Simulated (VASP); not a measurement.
```
CELL_PARAMETERS angstrom
      2.23610    -3.85378     0.00000
      2.23610     3.85378     0.00000
      0.00000     0.00000     4.59037
ATOMIC_POSITIONS crystal
  Ga 0.15593 0.84407 0.91815
  Ga 0.34407 0.65593 0.41815
  Ga 0.65593 0.34407 0.58185
  Ga 0.84407 0.15593 0.08185
```

All values below come from PBE GGA with D3 dispersion (zero damping), VASP's PBE PAW potentials (set 64) (plane waves; VASP). Settings: 520 eV cut-off, 9×9×8 Γ-centred mesh, tetrahedra with Blöchl corrections, potentials Ga_d.

The cores are frozen, which limits the accuracy of field gradients.

Problem. Give the principal components of the electric field gradient (V/Å²) and the asymmetry η at each nucleus. Order the axes as |Vzz| ≥ |Vxx| ≥ |Vyy|, with η = (Vyy − Vxx)/Vzz.

Solution. 
```
atom   Vxx   Vyy    Vzz     η
----  ----  ----  -----  ----
Ga1   18.7  17.9  -36.6  0.02
Ga2   18.7  17.9  -36.6  0.02
Ga3   18.7  17.9  -36.6  0.02
Ga4   18.7  17.9  -36.6  0.02
```

The crystal is elemental gallium in the alpha structure. It was relaxed first.
